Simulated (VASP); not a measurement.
Consider the following.

```yaml
crystal:
  lattice:
    - [0.00000, 3.14222, 3.14222]
    - [3.14222, 0.00000, 3.14222]
    - [3.14222, 3.14222, 0.00000]
  atoms:
    - { symbol: Mg, position: [0.25000, 0.25000, 0.25000] }
    - { symbol: Mg, position: [0.75000, 0.75000, 0.75000] }
    - { symbol: Si, position: [0.00000, 0.00000, 0.00000] }
```

Computed with RPBE GGA, VASP's PBE PAW potentials (set 64) (plane waves; VASP 6.6.1). Numerical set-up: 520 eV cut-off, 6×6×6 Γ-centred mesh, Gaussian smearing of 0.050 eV, potentials Mg Si.

Problem. The job: Mg$_{2}$Si (antifluorite), 3 atoms, RPBE, static run, 520 eV, 6×6×6 Γ-centred mesh. Roughly how much core time does it take on a busy server core?

Solution. About 20 core-seconds (one run on a shared machine, a rough figure). It had 16 irreducible k-points, 8 bands, up to 1687 plane waves and 13 electronic steps.

The compound is Mg2Si in the antifluorite structure. This cell is one point of a volume scan, at 0.94 of the reference volume.
